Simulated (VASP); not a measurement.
# Ta2Ni3Ge (P4/mmm) in VASP: further runs

Ta2Ni3Ge is run at these levels: PBE; tasks: single point.

All numbers are computed with VASP 6.6.1; they aren't measurements. Logs are shortened: lines on timing, memory, paths and dates and some standing lists are left out, and cuts for length are marked.

**1. The cell of the first run**

The structure is tetragonal, space group P4/mmm (No. 123). The conventional cell has a = 3.799 Å, b = 3.799 Å, c = 6.535 Å, α = 90.00°, β = 90.00°, γ = 90.00°. Ta (site symmetry 4/mmm) has 12 Ni at 2.69 to 3.19 Å and 2 Ta at 3.27 Å within 3.5 Å. Within 3.5 Å of Ta (site symmetry 4/mmm) lie 4 Ge at 2.69 Å and 8 Ni at 3.10 Å and 2 Ta at 3.27 Å. Ni (site symmetry 4mm) has 1 Ge at 1.56 Å and 1 Ni at 1.71 Å within 2.1 Å. Within 2.3 Å of Ni (site symmetry 4/mmm) lie 2 Ni at 1.71 Å. Ge (site symmetry 4/mmm) has 2 Ni at 1.56 Å within 2.1 Å.

The cell was generated, and may not be a known phase.

**2. Single point, PBE, collinear spin, ferromagnetic start**

Input file INCAR:

```
SYSTEM = Ta2Ni3Ge
  PREC = Accurate
  ENCUT = 600
  EDIFF = 1E-6
  ISMEAR = 0
  SIGMA = 0.1
  LREAL = .False.
  LASPH = .True.
  NELM = 200
  ALGO = Normal
  ISIF = 2
  LWAVE = .False.
  LCHARG = .False.
  ISPIN = 2
  MAGMOM = 0 0 2 2 2 0
  LORBIT = 11
  LMAXMIX = 4
  GGA = PE
  NBANDS = 46
  GGA_COMPAT = .False.
```

Input file KPOINTS:

```
regular mesh
0
Gamma
  4 4 4
  0 0 0
```

Input file POSCAR:

```
Ta2Ni3Ge
1.0
    3.7991025900      0.0000000000      0.0000000000
    0.0000000000      3.7991025900      0.0000000000
    0.0000000000      0.0000000000      6.5351738600
Ta Ni Ge
2 3 1
Direct
    0.0000000000      0.0000000000      0.0000000000
    0.0000000000      0.0000000000      0.5000000000
    0.5000000000      0.5000000000      0.2619194200
    0.5000000000      0.5000000000      0.7380805800
    0.5000000000      0.5000000000      0.0000000000
    0.5000000000      0.5000000000      0.5000000000
```

Potentials or basis: VASP PAW PBE potentials, release 64 (Ta_pv, Ni, Ge_d).

Started as:

```console
$ cat potpaw_PBE.64/Ta_pv/POTCAR potpaw_PBE.64/Ni/POTCAR potpaw_PBE.64/Ge_d/POTCAR > POTCAR
$ mpirun -np 1 vasp_std > vasp.out
```

OUTCAR:

```text
SYSTEM = Ta2Ni3Ge
   PREC = Accurate
   ENCUT = 600
   EDIFF = 1E-6
   ISMEAR = 0
   LREAL = .False.
   LASPH = .True.
   NELM = 200
   ISIF = 2
   ISPIN = 2
   LORBIT = 11
   GGA = PE

 ion  position               nearest neighbor table
   1  0.000  0.000  0.000-   5 2.69   5 2.69   5 2.69   5 2.69   4 3.19   4 3.19   3 3.19   4 3.19
                             3 3.19   3 3.19   4 3.19   3 3.19   2 3.27   2 3.27
   2  0.000  0.000  0.500-   6 2.69   6 2.69   6 2.69   6 2.69   4 3.10   4 3.10   3 3.10   4 3.10
                             3 3.10   3 3.10   4 3.10   3 3.10   1 3.27   1 3.27
   3  0.500  0.500  0.262-   6 1.56   5 1.71   2 3.10   2 3.10   2 3.10   2 3.10   1 3.19   1 3.19
                             1 3.19   1 3.19
   4  0.500  0.500  0.738-   6 1.56   5 1.71   2 3.10   2 3.10   2 3.10   2 3.10   1 3.19   1 3.19
                             1 3.19   1 3.19
   5  0.500  0.500  0.000-   3 1.71   4 1.71   1 2.69   1 2.69   1 2.69   1 2.69
   6  0.500  0.500  0.500-   3 1.56   4 1.56   2 2.69   2 2.69   2 2.69   2 2.69

  LATTYP: Found a simple tetragonal cell.
 ALAT       =     3.7991025900
 C/A-ratio  =     1.7201888354

  Lattice vectors:

 A1 = (   3.7991025900,   0.0000000000,   0.0000000000)
 A2 = (   0.0000000000,   3.7991025900,   0.0000000000)
 A3 = (   0.0000000000,   0.0000000000,   6.5351738600)

Analysis of symmetry for initial positions (statically):
=====================================================================
 Subroutine PRICEL returns:
 Original cell was already a primitive cell.

 Routine SETGRP: Setting up the symmetry group for a
 simple tetragonal supercell.

 Subroutine GETGRP returns: Found 16 space group operations
 (whereof 16 operations were pure point group operations)
 out of a pool of 16 trial point group operations.

The static configuration has the point symmetry D_4h.

Analysis of symmetry for dynamics (positions and initial velocities):
=====================================================================
 Subroutine PRICEL returns:
 Original cell was already a primitive cell.

 Routine SETGRP: Setting up the symmetry group for a
 simple tetragonal supercell.

 Subroutine GETGRP returns: Found 16 space group operations
 (whereof 16 operations were pure point group operations)
 out of a pool of 16 trial point group operations.

The dynamic configuration has the point symmetry D_4h.

Analysis of structural, dynamic, and magnetic symmetry:
=====================================================================
 Subroutine PRICEL returns:
 Original cell was already a primitive cell.

 Routine SETGRP: Setting up the symmetry group for a
 simple tetragonal supercell.

 Subroutine GETGRP returns: Found 16 space group operations
 (whereof 16 operations were pure point group operations)
 out of a pool of 16 trial point group operations.

The overall configuration has the point symmetry D_4h.

 Subroutine INISYM returns: Found 16 space group operations
 (whereof 16 operations are pure point group operations),
 and found     1 'primitive' translations

----------------------------------------------------------------------------------------

                                     Primitive cell

  volume of cell :      94.3233

  direct lattice vectors                    reciprocal lattice vectors
     3.799102590  0.000000000  0.000000000     0.263220057  0.000000000  0.000000000
     0.000000000  3.799102590  0.000000000     0.000000000  0.263220057  0.000000000
     0.000000000  0.000000000  6.535173860     0.000000000  0.000000000  0.153018117

  length of vectors
     3.799102590  3.799102590  6.535173860     0.263220057  0.263220057  0.153018117

  position of ions in fractional coordinates (direct lattice)
     0.000000000  0.000000000  0.000000000
     0.000000000  0.000000000  0.500000000
     0.500000000  0.500000000  0.261919420
     0.500000000  0.500000000  0.738080580
     0.500000000  0.500000000  0.000000000
     0.500000000  0.500000000  0.500000000

  ion indices of the primitive-cell ions
   primitive index   ion index
                 1           1
                 2           2
                 3           3
[... 37 lines left out ...]
  0.500000  0.500000  0.000000      1.000000
[... 10 lines left out ...]
  0.500000  0.250000  0.500000      4.000000
  0.500000  0.500000  0.500000      1.000000
   k-points           NKPTS =     18   k-points in BZ     NKDIM =     18   number of bands    NBANDS=     46
   number of dos      NEDOS =    301   number of ions     NIONS =      6
   total plane-waves  NPLWV =  48600
   dimension x,y,z NGX =    30 NGY =   30 NGZ =   54
   dimension x,y,z NGXF=    60 NGYF=   60 NGZF=  108
   ions per type =               2   3   1
   NGX,Y,Z   is equivalent  to a cutoff of  13.13, 13.13, 13.74 a.u.
   NGXF,Y,Z  is equivalent  to a cutoff of  26.26, 26.26, 27.47 a.u.
 SYSTEM =  Ta2Ni3Ge
   PREC   = accura    normal or accurate (medium, high low for compatibility)
   ISTART =      0    job   : 0-new  1-cont  2-samecut
   ICHARG =      2    charge: 1-file 2-atom 10-const
   ISPIN  =      2    spin polarized calculation?
   LNONCOLLINEAR =      F non collinear calculations
   LSORBIT =      F    spin-orbit coupling
   LASPH  =      T    aspherical Exc in radial PAW
   ENCUT  =  600.0 eV  44.10 Ry    6.64 a.u.   7.59  7.59 13.05*2*pi/ulx,y,z
   NELM   =    200;   NELMIN=  2; NELMDL= -5     # of ELM steps
   EDIFF  = 0.1E-05   stopping-criterion for ELM
   LREAL  =      F    real-space projection
   EDIFFG = 0.1E-04   stopping-criterion for IOM
   NSW    =      0    number of steps for IOM
   IBRION =     -1    ionic relax: 0-MD 1-quasi-New 2-CG
   NFREE  =      0    steps in history (QN), initial steepest desc. (CG)
   ISIF   =      2    stress and relaxation
   ISYM   =      2    0-nonsym 1-usesym 2-fastsym
   POTIM  = 0.5000    time-step for ionic-motion
   TEBEG  =    0.0;   TEEND  =   0.0 temperature during run
   PSTRESS=    0.0 pullay stress
   NELECT =      66.0000    total number of electrons
   NUPDOWN=      -1.0000    fix difference up-down
   EMIN   =  10.00;   EMAX   =-10.00  energy-range for DOS
   EFERMI =   0.00;   METHOD = LEGACY
   ISMEAR =     0;   SIGMA  =   0.10  broadening in eV -4-tet -1-fermi 0-gaus
   EFERMI_NEDOS =   21; number of points for ismear=-14 and -15
   IALGO  =     38    algorithm
   IMIX   =      4    mixing-type and parameters
     AMIX     =   0.40;   BMIX     =  1.00
     AMIX_MAG =   1.60;   BMIX_MAG =  1.00
  volume/ion in A,a.u.               =      15.72       106.09
  Fermi-wavevector in a.u.,A,eV,Ry     =   1.453393  2.746515 28.740285  2.112351
  Thomas-Fermi vector in A             =   2.570665
   LORBIT       =     11    0 simple, 1 ext, 2 COOP (PROOUT), +10 PAW based schemes
   GGA     = PE    functional components
   LHFCALC =     F    Hartree Fock is set to
   AEXX    =    0.0000 exact exchange contribution
   IVDW    =     0    specifies the selected vdW correction
   LEPSILON=     F    determine dielectric tensor
   LRPA    =     F    only Hartree local field effects (RPA)
 spin polarized calculation
 Gauss-broadening in eV      SIGMA  =   0.10
  energy-cutoff  :      600.00
  volume of cell :       94.32
 maximum number of plane-waves:      3176
   NGX = 15   NGY = 15   NGZ = 27

 number of electron      65.9999997 magnetization      -0.0032667

 number of electron      65.9999997 magnetization       0.0007376

 Free energy of the ion-electron system (eV)
  ---------------------------------------------------
  ext. energy  EPLUGINS =         0.00000000
  ---------------------------------------------------
  free energy    TOTEN  =       -20.44527003 eV

  energy without entropy =      -20.39252040  energy(sigma->0) =      -20.41889522

 E-fermi :   6.9206     XC(G=0): -11.9287

 val. band max:        6.9117648222   @ k =   0.5000   0.2500   0.0000
 cond. band min:       6.9371362637   @ k =   0.2500   0.2500   0.0000
 fundamental gap:      0.0253714415
 Fermi energy:         6.9206335785

 spin component 1

 k-point     1 :       0.0000    0.0000    0.0000
  band No.  band energies     occupation
      1     -28.6076      1.00000
      2     -28.6076      1.00000
      3     -28.6046      1.00000
      4     -28.3363      1.00000
      5     -28.3363      1.00000
      6     -28.0977      1.00000
[... 853 lines left out ...]
     44      10.5649      0.00000
     45      11.6751      0.00000
 Fermi energy:         6.9206335785

 spin component 2

 k-point     1 :       0.0000    0.0000    0.0000
  band No.  band energies     occupation
      1     -28.6074      1.00000
      2     -28.6074      1.00000
      3     -28.6044      1.00000
      4     -28.3364      1.00000
      5     -28.3364      1.00000
      6     -28.0978      1.00000
[... 853 lines left out ...]
     44      10.5652      0.00000
     45      11.6751      0.00000
 [bands above 45 left out]

------------------------ aborting loop because EDIFF is reached ----------------------------------------

  FORCE on cell =-STRESS in cart. coord.  units (eV):
  Direction    XX          YY          ZZ          XY          YZ          ZX
  --------------------------------------------------------------------------------------
  -------------------------------------------------------------------------------------
  Total       -7.2819661     -7.2819661    134.5490831      0.0000000      0.0000000     -0.0000000
  in kB     -123.6915536   -123.6915536   2285.4521689      0.0000000      0.0000000     -0.0000000
  external PRESSURE =     679.3563539 kB  Pullay stress =       0.0000000 kB

 VOLUME and BASIS-vectors are now :
 -----------------------------------------------------------------------------
  energy-cutoff  :      600.00
  volume of cell :       94.32
      direct lattice vectors                 reciprocal lattice vectors
     3.799102590  0.000000000  0.000000000     0.263220057  0.000000000  0.000000000
     0.000000000  3.799102590  0.000000000     0.000000000  0.263220057  0.000000000
     0.000000000  0.000000000  6.535173860     0.000000000  0.000000000  0.153018117

 POSITION                                       TOTAL-FORCE (eV/Angst)
 -----------------------------------------------------------------------------------
      0.00000      0.00000      0.00000         0.000000      0.000000      0.000000
      0.00000      0.00000      3.26759         0.000000      0.000000      0.000000
      1.89955      1.89955      1.71169         0.000000     -0.000000    -17.990781
      1.89955      1.89955      4.82348        -0.000000      0.000000     17.990781
      1.89955      1.89955      0.00000         0.000000      0.000000      0.000000
      1.89955      1.89955      3.26759         0.000000      0.000000      0.000000
 -----------------------------------------------------------------------------------
    total drift:                                0.000000      0.000000      0.000000

  FREE ENERGIE OF THE ION-ELECTRON SYSTEM (eV)
  ---------------------------------------------------
  free  energy   TOTEN  =       -20.4452700272 eV

  energy  without entropy=      -20.3925204030  energy(sigma->0) =      -20.41889522

 total charge

# of ion       s       p       d       tot
------------------------------------------
    1        0.329   6.089   2.044   8.462
    2        0.272   6.088   2.265   8.625
    3        0.695   0.758   9.002  10.455
    4        0.695   0.758   9.002  10.455
    5        0.725   0.649   8.673  10.047
    6        1.309   1.787  10.658  13.755
--------------------------------------------------
tot          4.026  16.129  41.645  61.799

 magnetization (x)

# of ion       s       p       d       tot
------------------------------------------
    1        0.000   0.000   0.000   0.000
    2        0.000   0.000   0.000   0.000
    3       -0.000  -0.000   0.000   0.000
    4       -0.000  -0.000   0.000   0.000
    5       -0.000   0.000   0.000   0.000
    6       -0.000  -0.000  -0.000  -0.000
--------------------------------------------------
tot          0.000  -0.000   0.001   0.001
```

Run time: 7 min. Hardware: 1 thread of Oxide Virtual Turin-like, shared host; peak memory 0.31 GiB.

What came out:

```yaml
Free_energy: -20.4453 eV
Pressure: 67.9 GPa
Largest_force: 17.991 eV/Å
Band_gap_on_the_k_mesh: zero (filled and empty bands overlap)
Net_moment: 0.00 μB per cell
Valence_electrons_inside_the_program's_atomic_spheres: Ta 8.46, 8.62; Ni 10.46, 10.05 (each value once); Ge 13.76
```

Forces on the atoms (eV/Å):
```
Ta    0.000   0.000   0.000
Ta    0.000   0.000   0.000
Ni    0.000   0.000 -17.991
Ni    0.000   0.000  17.991
Ni    0.000   0.000   0.000
Ge    0.000   0.000   0.000
```

Levels at points of the mesh, in eV from the Fermi level:
Spin up:
| k point | band 29 | band 30 | band 31 | band 32 | band 33 | band 34 | band 35 | band 36 | band 37 | band 38 |
| --- | --- | --- | --- | --- | --- | --- | --- | --- | --- | --- |
| (0.00, 0.00, 0.00) | -1.42 | -0.60 | -0.25 | 0.20 | 0.20 | 0.46 | 0.46 | 0.65 | 0.69 | 2.05 |
| (0.50, 0.00, 0.00) | -1.62 | -1.57 | -1.12 | -1.11 | -0.91 | 0.18 | 0.49 | 0.83 | 0.89 | 1.35 |
| (0.50, 0.50, 0.00) | -1.34 | -1.03 | -0.80 | -0.59 | -0.15 | -0.15 | 1.59 | 1.59 | 1.63 | 1.85 |
| (0.00, 0.00, 0.50) | -1.42 | -0.72 | -0.54 | 0.22 | 0.22 | 0.64 | 0.67 | 0.80 | 0.80 | 1.58 |
| (0.50, 0.00, 0.50) | -1.27 | -0.91 | -0.65 | -0.60 | -0.47 | -0.38 | -0.37 | 0.11 | 1.18 | 1.38 |
| (0.50, 0.50, 0.50) | -1.33 | -1.04 | 0.05 | 0.05 | 0.25 | 0.37 | 0.95 | 1.15 | 1.15 | 1.66 |
Spin down:
```
           k point  band 30  band 31  band 32  band 33  band 34  band 35  band 36  band 37
(0.00, 0.00, 0.00)    -0.60    -0.25     0.20     0.20     0.46     0.46     0.65     0.69
(0.50, 0.00, 0.00)    -1.57    -1.12    -1.11    -0.91     0.18     0.49     0.83     0.89
(0.50, 0.50, 0.00)    -1.03    -0.80    -0.59    -0.15    -0.15     1.59     1.59     1.63
(0.00, 0.00, 0.50)    -0.72    -0.54     0.22     0.22     0.64     0.67     0.80     0.80
(0.50, 0.00, 0.50)    -0.91    -0.65    -0.60    -0.47    -0.38    -0.37     0.11     1.18
(0.50, 0.50, 0.50)    -1.04     0.05     0.05     0.25     0.37     0.95     1.15     1.15
```

Caveat: the k points lie up to 0.41 Å⁻¹ apart, too coarse for converged energies and pressures of a metal; atoms lie so close that the PAW spheres overlap strongly, which falsifies energies and pressures; the moments typed at the start vanished in this run; spin-orbit coupling is left out, which moves the levels of the heavy elements; forces of over 1 eV/Å act on the atoms, so gaps and moduli don't describe the material at rest.

[end of part 1 of 2]

The gap in the log of VASP goes by the Fermi energy; the results here count the filled bands.